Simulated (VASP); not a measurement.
```
Y27N26
1.0
    0.00000     7.35458     7.35458
    7.35458     0.00000     7.35458
    7.35458     7.35458     0.00000
Y N
27 26
Direct
  0.00099   0.00266   0.99865
  0.00493   0.00851   0.32622
  0.00627   0.00423   0.66560
  0.00564   0.33510   0.99712
  0.00719   0.33735   0.33132
  0.00451   0.33346   0.66900
  0.00086   0.67692   0.99496
  0.99929   0.67702   0.33050
  0.00102   0.67556   0.66345
  0.33838   0.00291   0.99774
  0.33957   0.00184   0.33155
  0.33988   0.00197   0.66698
  0.33621   0.34451   0.99192
  0.33650   0.34169   0.33162
  0.32452   0.33466   0.67016
  0.34006   0.67375   0.99487
  0.32904   0.67457   0.32909
  0.33010   0.67724   0.66751
  0.66547   0.00541   0.00190
  0.66698   0.00946   0.32590
  0.66775   0.01187   0.66335
  0.66993   0.33863   0.99726
  0.67755   0.33078   0.32512
  0.67641   0.33262   0.66881
  0.67153   0.66984   0.00218
  0.67573   0.67130   0.32860
  0.67159   0.67065   0.66328
  0.15488   0.16240   0.17134
  0.15535   0.16692   0.49796
  0.16057   0.17447   0.82877
  0.16519   0.48547   0.17244
  0.17763   0.49023   0.50039
  0.17257   0.48803   0.83604
  0.16330   0.82828   0.17137
  0.17033   0.82197   0.50404
  0.16083   0.83142   0.83490
  0.50699   0.14886   0.17297
  0.50131   0.15974   0.50250
  0.50397   0.15757   0.83519
  0.49434   0.49593   0.17000
  0.49626   0.49123   0.83888
  0.49346   0.83498   0.16460
  0.49099   0.83093   0.50274
  0.48551   0.83291   0.83500
  0.83097   0.16491   0.17208
  0.82213   0.16310   0.50551
  0.83400   0.16654   0.82992
  0.81946   0.50310   0.16945
  0.81991   0.50159   0.50014
  0.82633   0.49627   0.83489
  0.84042   0.82549   0.16769
  0.83603   0.81418   0.50834
  0.83636   0.82065   0.83585
```

The numbers are results of PBE GGA, VASP's PBE PAW potentials (set 64) (plane waves; VASP), not measurements. Settings: PREC = Normal, LREAL = Auto, ISYM = 0, EDIFF = 1E-5, 400 eV cut-off, 1×1×1 Γ-centred mesh, Gaussian smearing of 0.050 eV, potentials Y_sv N. The cell's moment is fixed (NUPDOWN = 1).

The supercell is sampled at Γ alone, which is coarse: total energies, pressure and levels can be off, energies of defects by several tenths of an eV. The run has a spin-polarised start.

The ions are relaxed. Give the cell that the relaxation ends in.

```
Y27N26
1.0
    0.00000     7.35458     7.35458
    7.35458     0.00000     7.35458
    7.35458     7.35458     0.00000
Y N
27 26
Direct
  0.00298   0.00760   0.99668
  0.00350   0.00806   0.33039
  0.00374   0.00814   0.66263
  0.00088   0.34253   0.99954
  0.00093   0.34195   0.33303
  0.99932   0.34271   0.66586
  0.00069   0.67681   0.99868
  0.99953   0.67669   0.33273
  0.00056   0.67753   0.66510
  0.33411   0.00769   0.00061
  0.33523   0.00722   0.33339
  0.33499   0.00726   0.66535
  0.33451   0.34361   0.99867
  0.33475   0.34352   0.33228
  0.32520   0.33537   0.67372
  0.33747   0.67438   0.99632
  0.32875   0.67976   0.32454
  0.33021   0.67844   0.66991
  0.66636   0.00967   0.99976
  0.66759   0.00892   0.33185
  0.66684   0.01132   0.66490
  0.66954   0.34203   0.99664
  0.67713   0.33355   0.32314
  0.67563   0.33313   0.67115
  0.66722   0.67570   0.99977
  0.67163   0.67729   0.32864
  0.66691   0.67563   0.66530
  0.16438   0.15659   0.16763
  0.16456   0.15636   0.50192
  0.16868   0.16427   0.83090
  0.16571   0.48919   0.16713
  0.16987   0.48917   0.50000
  0.16825   0.48993   0.83262
  0.16663   0.82729   0.16948
  0.16399   0.82366   0.50450
  0.16462   0.82795   0.83540
  0.50097   0.15360   0.16761
  0.50023   0.15599   0.50074
  0.50190   0.15688   0.83229
  0.49542   0.49246   0.17191
  0.49552   0.49223   0.83597
  0.50033   0.82416   0.16758
  0.49820   0.82427   0.50127
  0.49738   0.82369   0.83467
  0.82889   0.16363   0.17110
  0.82800   0.15984   0.50430
  0.83099   0.16303   0.83388
  0.83066   0.49250   0.16876
  0.83231   0.49207   0.49943
  0.83164   0.48923   0.83495
  0.83399   0.82538   0.16744
  0.83378   0.82083   0.49996
  0.83387   0.82094   0.83564
``` The cell ends with 1.00 μB, on the first 30 sites 0.07 0.06 0.06 0.02 0.02 0.02 0.01 0.01 0.01 0.02 0.02 0.02 0.01 0.00 0.00 0.06 0.05 0.04 0.01 0.01 0.00 0.06 0.06 0.05 0.02 0.01 0.02 0.00 0.00 0.00 μB.

How much energy does the relaxation gain?

The energy (σ→0) changes by -6.2 meV/atom, in 16 ionic steps.

The cell is a 3×3×3 supercell of rock-salt YN's primitive cell with one nitrogen vacancy. Its atoms start slightly scattered off their lattice sites, so the gain isn't the vacancy's relaxation energy alone.
